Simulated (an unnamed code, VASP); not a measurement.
# Cross-check of SnS2 between VASP and the unnamed code

Wanted: the spread between two codes on one cell, functional and k mesh.

Method: plane waves, with VASP 6.6.1 beside it; band structure at PBE and single point at PBE, in the unnamed code.

## 1. Set-up

The cell holds 3 atoms: 1 Sn and 2 S. Cell: a = 3.623 Å, b = 3.623 Å, c = 11.000 Å, α = 90.0°, β = 90.0°, γ = 120.0°. Vacuum lies along c.

## 2. VASP: band structure, PBE

The same path points are solved in both programs, so levels can be compared one by one.

Lines of VASP's logs that name or quote its potential files are left out.

INCAR reads:

```
SYSTEM = SnS2
PREC = Accurate
ENCUT = 300
EDIFF = 1E-08
NELM = 100
ISMEAR = 0
SIGMA = 0.01
LREAL = .FALSE.
ALGO = Normal
GGA = PE
NBANDS = 19
LORBIT = 11
LWAVE = .TRUE.
LCHARG = .FALSE.
KPAR = 8
```

POSCAR reads:

```
SnS2
1.0
    3.6225534800      0.0000000000      0.0000000000
   -1.8112767400      3.1372233402      0.0000000000
    0.0000000000      0.0000000000     11.0000000000
Sn S
1 2
Direct
    0.0000000000      0.0000000000      0.5000000000
    0.3333333333      0.6666666667      0.6368034390
    0.6666666667      0.3333333333      0.3631965610
```

KPOINTS reads:

```
Automatic mesh
0
Gamma
9 9 1
0 0 0
```

KPOINTS_OPT reads:

```
Line mode
12
Line-mode
Reciprocal
  0.00000000   0.00000000   0.00000000 GAMMA
  0.50000000   0.00000000   0.00000000 M

  0.50000000   0.00000000   0.00000000 M
  0.33333333   0.33333333   0.00000000 K

  0.33333333   0.33333333   0.00000000 K
  0.00000000   0.00000000   0.00000000 GAMMA

  0.00000000   0.00000000   0.00000000 GAMMA
  0.00000000   0.00000000   0.50000000 A

  0.00000000   0.00000000   0.50000000 A
  0.50000000   0.00000000   0.50000000 L

  0.50000000   0.00000000   0.50000000 L
  0.33333333   0.33333333   0.50000000 H

  0.33333333   0.33333333   0.50000000 H
  0.00000000   0.00000000   0.50000000 A

  0.50000000   0.00000000   0.50000000 L
  0.50000000   0.00000000   0.00000000 M

  0.33333333   0.33333333   0.00000000 K
  0.33333333   0.33333333   0.50000000 H
```

Potentials, in the order of the species: Sn_d_GW and S_GW (PBE family, release 64).

Started as:

```sh
$ mpirun -np 8 vasp_std
```

Numbers of over 12 decimals in the logs are rounded to 6 here.

The log of the run:

```text
[banner, memory and clock lines left out]
running    8 mpi-ranks, on    1 nodes
 distrk:  each k-point on    1 cores,    8 groups
 distr:  one band on    1 cores,    1 groups

 POSCAR found type information on POSCAR SnS
 POSCAR found :  2 types and       3 ions
|                                                                             |
|           W    W    AA    RRRRR   N    N  II  N    N   GGGG   !!!           |
|           W    W   A  A   R    R  NN   N  II  NN   N  G    G  !!!           |
|           W    W  A    A  R    R  N N  N  II  N N  N  G       !!!           |
|           W WW W  AAAAAA  RRRRR   N  N N  II  N  N N  G  GGG   !            |
|           WW  WW  A    A  R   R   N   NN  II  N   NN  G    G                |
|           W    W  A    A  R    R  N    N  II  N    N   GGGG   !!!           |
|                                                                             |
|     For optimal performance we recommend to set                             |
|       NCORE = 2 up to number-of-cores-per-socket                            |
|     NCORE specifies how many cores store one orbital (NPAR=cpu/NCORE).      |
|     This setting can greatly improve the performance of VASP for DFT.       |
|     The default, NCORE=1 might be grossly inefficient on modern             |
|     multi-core architectures or massively parallel machines. Do your        |
|     Unfortunately you need to use the default for GW and RPA                |
|     calculations (for HF NCORE is supported but not extensively tested      |
|     yet).                                                                   |
|                                                                             |

 LDA part: xc-table for (Slater+PW92), standard interpolation
 POSCAR, INCAR and KPOINTS ok, starting setup
 FFT: planning ... GRIDC
 FFT: planning ... GRID_SOFT
 FFT: planning ... GRID
 WAVECAR not read
 entering main loop
       N       E                     dE             d eps       ncg     rms          rms(c)
DAV:   1     0.200705106718E+03    0.20071E+03   -0.84414E+03   581   0.306E+03
DAV:   2     0.102235809459E+02   -0.19048E+03   -0.18379E+03   784   0.689E+02
DAV:   3    -0.126520398600E+02   -0.22876E+02   -0.22781E+02   724   0.126E+02
DAV:   4    -0.135599011328E+02   -0.90786E+00   -0.90666E+00   744   0.215E+01
DAV:   5    -0.136792941883E+02   -0.11939E+00   -0.11938E+00   756   0.115E+01    0.879E+00
DAV:   6    -0.131818327153E+02    0.49746E+00   -0.11286E+00   816   0.308E+01    0.548E+00
DAV:   7    -0.131478234301E+02    0.34009E-01   -0.33424E-01   676   0.715E+00    0.155E+00
DAV:   8    -0.131448263767E+02    0.29971E-02   -0.42602E-02   672   0.518E+00    0.156E-01
DAV:   9    -0.131442663716E+02    0.56001E-03   -0.59173E-03   632   0.170E+00    0.467E-02
DAV:  10    -0.131443629305E+02   -0.96559E-04   -0.96729E-04   791   0.198E-01    0.195E-02
DAV:  11    -0.131443666306E+02   -0.37002E-05   -0.66385E-05   676   0.548E-02    0.124E-02
DAV:  12    -0.131444005834E+02   -0.33953E-04   -0.39082E-05   538   0.634E-02    0.905E-03
DAV:  13    -0.131444318147E+02   -0.31231E-04   -0.14266E-05   686   0.705E-02    0.120E-02
DAV:  14    -0.131444531014E+02   -0.21287E-04   -0.10725E-05   570   0.326E-02    0.269E-03
DAV:  15    -0.131444547776E+02   -0.16761E-05   -0.14197E-06   704   0.170E-02    0.102E-03
DAV:  16    -0.131444548675E+02   -0.89875E-07   -0.37905E-07   668   0.651E-03    0.403E-04
DAV:  17    -0.131444550294E+02   -0.16190E-06   -0.47746E-08   554   0.173E-03    0.151E-04
DAV:  18    -0.131444550099E+02    0.19421E-07   -0.32855E-09   525   0.807E-04    0.265E-05
DAV:  19    -0.131444550026E+02    0.73310E-08   -0.81858E-10   400   0.331E-04
   1 F= -.13144455E+02 E0= -.13144455E+02  d E =-.271484E-66
 Start KPOINTS_OPT (optional k-point list driver)
k-point batch [1-12\108]
       N       E                     dE             ncg
DAV:   1    -0.108489499137E+04   -0.47395E+04      552
DAV:   2    -0.338814561153E+04   -0.23033E+04      816
DAV:   3    -0.368804992705E+04   -0.29990E+03      746
DAV:   4    -0.369854235906E+04   -0.10492E+02      704
DAV:   5    -0.370023317143E+04   -0.16908E+01      858
DAV:   6    -0.370024946244E+04   -0.16291E-01      687
DAV:   7    -0.370025068335E+04   -0.12209E-02      824
DAV:   8    -0.370025071354E+04   -0.30187E-04      688
DAV:   9    -0.370025071608E+04   -0.25490E-05      768
DAV:  10    -0.370025071614E+04   -0.58810E-07      680
DAV:  11    -0.370025071615E+04   -0.35720E-08      488
[...]
k-point batch [97-108\108]
       N       E                     dE             ncg
DAV:   1    -0.145152094827E+04   -0.10215E+05      601
DAV:   2    -0.357236528015E+04   -0.21208E+04      773
DAV:   3    -0.380897566774E+04   -0.23661E+03      800
DAV:   4    -0.381640380121E+04   -0.74281E+01      680
DAV:   5    -0.381789041273E+04   -0.14866E+01      834
DAV:   6    -0.381790216551E+04   -0.11753E-01      680
DAV:   7    -0.381790295762E+04   -0.79211E-03      784
DAV:   8    -0.381790297022E+04   -0.12603E-04      672
DAV:   9    -0.381790297149E+04   -0.12715E-05      800
DAV:  10    -0.381790297152E+04   -0.24339E-07      680
DAV:  11    -0.381790297152E+04   -0.68940E-09      514
 writing wavefunctions
```

Parts of OUTCAR (step 2):

```text
ion  position               nearest neighbor table
   1  0.000  0.000  0.500-   2 2.58   3 2.58   2 2.58   3 2.58   3 2.58   2 2.58
   2  0.333  0.667  0.637-   1 2.58   1 2.58   1 2.58
   3  0.667  0.333  0.363-   1 2.58   1 2.58   1 2.58

  LATTYP: Found a hexagonal cell.
 ALAT       =     3.6225534800
 C/A-ratio  =     3.0365321204

 Subroutine GETGRP returns: Found 12 space group operations
 (whereof 12 operations were pure point group operations)

The static configuration has the point symmetry D_3d.

 Found     12 irreducible k-points:

   k-points           NKPTS =     12   k-points in BZ     NKDIM =     12   number of bands    NBANDS=     19

   dimension x,y,z NGX =    20 NGY =   20 NGZ =   64
   dimension x,y,z NGXF=    40 NGYF=   40 NGZF=  128

   ENCUT  =  300.0 eV  22.05 Ry    4.70 a.u.   5.12  5.12 15.53*2*pi/ulx,y,z

   NELECT =      26.0000    total number of electrons

 k-points in reciprocal lattice and weights: Automatic mesh
   0.00000000  0.00000000  0.00000000       0.012
   0.11111111  0.00000000  0.00000000       0.074
   0.22222222  0.00000000  0.00000000       0.074
   0.33333333  0.00000000  0.00000000       0.074
   0.44444444  0.00000000  0.00000000       0.074
   0.11111111  0.11111111  0.00000000       0.074
   0.22222222  0.11111111  0.00000000       0.148
   0.33333333  0.11111111  0.00000000       0.148
   0.44444444  0.11111111  0.00000000       0.074
   0.22222222  0.22222222  0.00000000       0.074
   0.33333333  0.22222222  0.00000000       0.148
   0.33333333  0.33333333  0.00000000       0.025

 average (electrostatic) potential at core
       1 -81.1555       2 -94.7139       3 -94.7139

 E-fermi :  -0.9325

 k-point     1 :       0.0000    0.0000    0.0000
  band No.  band energies     occupation
    ...
      9      -2.1236      2.00000
     10      -1.5028      2.00000
     11      -1.5028      2.00000
     12      -1.1208      2.00000
     13      -1.1208      2.00000
     14       1.4457      0.00000
     15       2.8904      0.00000
     16       4.4751      0.00000
     17       4.4751      0.00000
     18       4.9644      0.00000
    ...

 k-point     2 :       0.1111    0.0000    0.0000
  band No.  band energies     occupation
    ...
      9      -2.4441      2.00000
     10      -2.0491      2.00000
     11      -1.8573      2.00000
     12      -1.6647      2.00000
     13      -1.0532      2.00000
     14       1.8719      0.00000
     15       3.4875      0.00000
     16       4.2314      0.00000
     17       4.7624      0.00000
     18       5.3691      0.00000
    ...

 k-point     3 :       0.2222    0.0000    0.0000
  band No.  band energies     occupation
    ...
      9      -3.8580      2.00000
     10      -2.6640      2.00000
     11      -2.4454      2.00000
     12      -1.8771      2.00000
     13      -1.1138      2.00000
     14       1.7234      0.00000
     15       3.7918      0.00000
     16       4.9966      0.00000
     17       5.2860      0.00000
     18       5.7570      0.00000
    ...

  Total        1.1762596      1.1762596     -0.2532134     -0.0000000      0.0000000      0.0000000
  in kB       15.0751226     15.0751226     -3.2452210     -0.0000000      0.0000000      0.0000000
  external PRESSURE =       8.9683414 kB  Pullay stress =       0.0000000 kB

  energy-cutoff  :      300.00
  volume of cell :      125.01
      direct lattice vectors                 reciprocal lattice vectors
     3.622553480  0.000000000  0.000000000     0.276048375  0.159376603  0.000000000
    -1.811276740  3.137223340  0.000000000     0.000000000  0.318753207  0.000000000
     0.000000000  0.000000000 11.000000000     0.000000000  0.000000000  0.090909091

 POSITION                                       TOTAL-FORCE (eV/Angst)
 -----------------------------------------------------------------------------------
      0.00000      0.00000      5.50000         0.000000      0.000000      0.000000
     -0.00000      2.09148      7.00484        -0.000000      0.000000      0.011553
      1.81128      1.04574      3.99516         0.000000     -0.000000     -0.011553
 -----------------------------------------------------------------------------------
    total drift:                               -0.000000      0.000000     -0.000000

  FREE ENERGIE OF THE ION-ELECTRON SYSTEM (eV)
  ---------------------------------------------------
  free  energy   TOTEN  =       -13.1444550026 eV

  energy  without entropy=      -13.1444550026  energy(sigma->0) =      -13.14445500

 total charge
# of ion       s       p       d       f       tot
--------------------------------------------------
    1        0.975   0.973  10.233   0.051  12.233
    2        1.364   2.309   0.029   0.000   3.703
    3        1.364   2.309   0.029   0.000   3.703
--------------------------------------------------
tot          3.704   5.591  10.291   0.051  19.638

[... 3 further parts left out ...]
```

## 3. The unnamed code: band structure, PBE

The unnamed code runs on its default PAW (the set named soft_2) files.

The same cell, functional, mesh and smearing now go to the unnamed code, which takes its cutoff from its data sets.

input.yaml reads:

```yaml
crystal:
  lattice:
    - [3.62255348, 0.0, 0.0]
    - [-1.81127674, 3.1372233402, 0.0]
    - [0.0, 0.0, 11.0]
  atoms:
    - { symbol: Sn, position: [0.0, 0.0, 0.5] }
    - { symbol: S, position: [0.3333333333, 0.6666666667, 0.636803439] }
    - { symbol: S, position: [0.6666666667, 0.3333333333, 0.363196561] }
hamiltonian:
  xc: pbe
  pseudopotentials: { kind: paw }
kpoints:
  mp_grid: { grid: [9, 9, 1] }
  band_path:
    path:
      - [0.0, 0.0, 0.0]
      - [0.13636, 0.0, 0.0]
      - [0.31818, 0.0, 0.0]
      - [0.5, 0.0, 0.0]
      - [0.4697, 0.06061, 0.0]
      - [0.40909, 0.18182, 0.0]
      - [0.34848, 0.30303, 0.0]
      - [0.30303, 0.30303, 0.0]
      - [0.18182, 0.18182, 0.0]
      - [0.06061, 0.06061, 0.0]
      - [0.0, 0.0, 0.0]
      - [0.0, 0.0, 0.18182]
      - [0.0, 0.0, 0.36364]
      - [0.0, 0.0, 0.5]
      - [0.13636, 0.0, 0.5]
      - [0.31818, 0.0, 0.5]
      - [0.5, 0.0, 0.5]
      - [0.4697, 0.06061, 0.5]
      - [0.40909, 0.18182, 0.5]
      - [0.34848, 0.30303, 0.5]
      - [0.30303, 0.30303, 0.5]
      - [0.18182, 0.18182, 0.5]
      - [0.06061, 0.06061, 0.5]
      - [0.5, 0.0, 0.5]
      - [0.5, 0.0, 0.31818]
      - [0.5, 0.0, 0.13636]
      - [0.5, 0.0, 0.0]
      - [0.33333, 0.33333, 0.13636]
      - [0.33333, 0.33333, 0.31818]
      - [0.33333, 0.33333, 0.5]
    npoints: 1
scf:
  occupations: { method: gaussian, width: 0.01 }
  n_extra_bands: 7
output:
  forces: true
  eigenvalues: true
```

Started as:

```sh
$ dft run input.yaml --threads 2 --pin off --max-ram 4608MiB --backend cpu --events-out ev --progress --plain --runs-dir out
```

The log of the run:

```text
scf.n_extra_bands = 7 over 13 filled bands (N_el = 26.0): the run solves 20 bands
Engine: dft, aarch64-unknown-linux-gnu
Pseudopotentials: kind: paw
Pseudopotential: Sn, paw, valence charge 14, recommended cutoff 420 eV (normal), Sn.paw
Pseudopotential: S, paw, valence charge 6, recommended cutoff 420 eV (normal), S.paw
Functional definition: PBE
  parameter kappa = 0.804
  parameter beta = 0.066725
  exchange = pbe_x(kappa = kappa, mu = beta*pi^2/3)
  correlation = pbe_c(beta = beta)
Crystal: 3 atoms, lattice volume = 125.012 Å³
Basis set: ecut = 420 eV, 2401 PW (Γ), exchange–correlation on 50×50×150 points (8 copies of the dense FFT grid, shifted against one another)
Bands: 20, of which v1, the nominal top of the filled ones, is band 13 counted from 1 (12 counted from 0)
Symmetry: 12 space group operations
Space group: P-3m1 (ITA 164), of the structure as read, at distance tolerance 5.0e-5 Å
k-points: 12 of 81
Non-local potential: Sn, projectors of the file, l = 0: 2, l = 1: 2, l = 2: 2, l = 3: 2
Non-local potential: S, projectors of the file, l = 0: 2, l = 1: 2, l = 2: 2
PAW form: soft (Blöchl's): semilocal exchange-correlation on the pseudo side does not see the compensation charge
PAW one-centre angular grid: Sn, 590 points (default); XC on 64 Gauss nodes
PAW one-centre angular grid: S, 110 points (default); XC on 64 Gauss nodes
Initial density: superposition of atomic densities (neutral atoms: chi_scale 0, normalization atom), corrected by the library's trained network
Initial wavefunctions: pseudopotential atomic-orbital guess
Functional: x = pbe(κ = 0.804, μ = 0.219515), c = pbe(β = 0.066725)
SCF iter   1: F=—  HF=-7829.446109 eV  |F-HF|=—  |Δ(HF+E_count)|=         —  Δρ=1.34e-3  dr2=5.23e-3  ethr=1.77e-3  ⟨swp⟩=7.1  Hψ=1488  notcnv=0
preconditioner: auto → Resta (q_TF=auto, 2.100 Å⁻¹)  ε∞=2.0  [insulator: Δε(μ)=1.565 eV  Ē_g=17.316 eV  σ=0.010 eV  W_gap=1.00  n_scr=24 (ndim 8)  ℏωp=16.9 eV  f_vac=0.443  D(μ)=0.00/eV (n_scr^D=0)  ε∞_Penn≈2.0  vacuum switching on, ρ_ref=2.2e-2 e/Å³]
SCF iter   2: F=—  HF=-7829.446045 eV  |F-HF|=—  |Δ(HF+E_count)|=   6.33e-5  Δρ=6.94e-4  dr2=9.21e-4  ethr=2.01e-5  ⟨swp⟩=2.9  Hψ=589  notcnv=0  defer=20
SCF iter   3: F=—  HF=-7829.446243 eV  |F-HF|=—  |Δ(HF+E_count)|=   1.98e-4  Δρ=2.74e-4  dr2=1.30e-4  ethr=3.54e-6  ⟨swp⟩=3.3  Hψ=442  notcnv=0  defer=20
SCF iter   4: F=—  HF=-7829.446624 eV  |F-HF|=—  |Δ(HF+E_count)|=   3.81e-4  Δρ=9.22e-5  dr2=9.09e-6  ethr=5.01e-7  ⟨swp⟩=3.2  Hψ=453  notcnv=0  defer=20
SCF iter   5: F=—  HF=-7829.446670 eV  |F-HF|=—  |Δ(HF+E_count)|=   4.62e-5  Δρ=3.29e-5  dr2=1.52e-6  ethr=3.50e-8  ⟨swp⟩=2.5  Hψ=412  notcnv=0  defer=20
SCF iter   6: F=-7829.446671 eV  HF=-7829.446671 eV  |F-HF|=3.82e-8  |Δ(HF+E_count)|=   2.34e-7  Δρ=4.81e-6  dr2=2.28e-8  ethr=3.85e-10  ⟨swp⟩=10.5  Hψ=1367  notcnv=0
SCF 1 converged in 6 iterations: F = -7829.446671 eV  dr2 = 2.28e-8
  greatest PAW one-centre occupation: 0.993 electrons in one spin orbital (limit 2), on the Sn atom at site 0 (counted from 0), in its partial waves of l = 2
NSCF: frozen V_eff on 30 k-points
SCF converged after 6 iterations
Free energy (F): -7829.446671 eV
Harris-Foulkes:  -7829.446671 eV  (|F-HF|=3.82e-8)
Internal energy: -7829.446671 eV  (E = F + TS)
E sigma→0 (E₀):  -7829.446671 eV
Fermi energy:    1.235514 eV
--- Per-component energies (eV) ---
  E_band       = -273.632111
  E_kinetic    = 400.505017
  E_local      = -5091.366897  (includes V_loc(G=0)·N_el)
  E_nonlocal   = 27.024033
  E_hartree    = 2516.951932
  E_xc         = -574.603819
  E_vxc        = -268.594247  (∫ρ·V_xc dr)
  E_paw        = -5343.348870  (= ΣΔE_a)
  E_vpaw       = -375.102759  (= ΣTr[D̂ρ^β])
  E_aug_tail   = 0.000003  (compensation charges beyond the density's cutoff)
  E_ewald      = 235.391931
  E_smearing   = -0.000000  (= −TS)
  E_closure    = -0.000000  (closes the sum)
  Σ components = -7829.446671   (vs F -7829.446671, Δ=0.00e0)
--- Forces (eV/Å), atoms counted from 1 ---
  atom   1  Sn     0.00000000     0.00000000     0.00000000
  atom   2  S     -0.00000000    -0.00000000     0.00468143
  atom   3  S     -0.00000000     0.00000000    -0.00468143
  max |Σ_I F_I| component: 3.70e-17 eV/Å
--- Band table (eV; the first three rows and the last of 12) ---
  k-point 0: bands = [... 9 lower, -0.0010, -0.0010, 0.3778, 0.3778, 2.9537, 4.3912, 5.9771, 5.9771, ... 3 higher]
  k-point 1: bands = [... 9 lower, -0.5493, -0.3561, -0.1650, 0.4462, 3.3796, 4.9884, 5.7320, 6.2653, ... 3 higher]
  k-point 2: bands = [... 9 lower, -1.1638, -0.9440, -0.3781, 0.3855, 3.2293, 5.2940, 6.4963, 6.7903, ... 3 higher]
  k-point 11: bands = [... 9 lower, -3.2113, -2.8250, -0.3493, -0.3493, 3.0047, 6.3746, 6.3746, 7.9921, ... 3 higher]
```

Elapsed: 3.6 s, on 2 threads of Arm Neoverse N1, shared host; peak memory 0.34 GiB; 6.7 s of CPU time.

[end of part 1 of 2]

[Lines on the potential files, build, host, timing and source positions are cut from VASP's logs without a mark.]

[Logs are printed without paths, hosts, clocks, repeated set-up lines and the standing remarks that a program may print on its own settings, such as how far it seeks lower states.]

[Hosts, paths, dates, database ids (printed as entryN), source tags and the programs' standing remarks are cut or masked in the printed files.]
